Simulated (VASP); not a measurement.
Input of a VASP 6.6.1 run:

The input INCAR:

```
ALGO = Fast
EDIFF = 1E-6
ENCUT = 520
GGA = PE
ISIF = 2
ISMEAR = -1
LASPH = T
LCHARG = F
LREAL = F
LWAVE = F
NBANDS = 22
NELM = 80
PREC = Accurate
SIGMA = 0.1
```

File KPOINTS:

```
k-points
0
Gamma
  4 4 3
```

File POSCAR:

```
CaGaSiH
1.0
    4.0007000000      0.1052470000     -0.0936350000
   -1.9092030000      3.3692880000      0.0336300000
   -0.1090080000     -0.0177280000      4.7183080000
H Si Ga Ca
1 1 1 1
Direct
    0.7208183190      0.3410289941      0.9185956106
    0.3184794347      0.6506873338      0.4387427033
    0.6597395996      0.3342185207      0.5434941824
    0.0108330151      0.0055618934      1.0042736301
```

Potentials or basis: VASP PAW PBE potentials, release 64 (H, Si, Ga_d, Ca_sv).

Run with:

```bash
$ cat potpaw_PBE.64/H/POTCAR potpaw_PBE.64/Si/POTCAR potpaw_PBE.64/Ga_d/POTCAR potpaw_PBE.64/Ca_sv/POTCAR > POTCAR
$ mpirun -np 1 vasp_std > vasp.out
```

Problem. Predict the largest force.

Solution. 1.095 eV/Å.

Problem. Predict the pressure.

Solution. 6.6 GPa.

Problem. What does it give for the band gap on the k mesh?

Solution. 0.26 eV, indirect (least direct gap 1.12 eV).

Forces in eV/Å, atoms in the order of the input:
```
H   -0.480  0.051  0.037
Si  -0.587  0.678 -0.187
Ga   0.867 -0.532  0.405
Ca   0.200 -0.196 -0.255
```

Caveat: the k mesh is coarse (spacing up to 0.46 Å⁻¹), so the values aren't converged; an odd mesh through Γ misses points on the zone boundary, where band edges often lie; forces of over 1 eV/Å show positions far from the minimum, so gaps and moduli don't describe the material at rest. As with any semilocal functional, this PBE gap is likely too small.

The PBE single point behind this (4 atoms in its input) needed 1.8 min of wall time on one MPI rank of Intel Xeon Platinum 8488C (Sapphire Rapids). The host was shared with other jobs, which can slow a run.
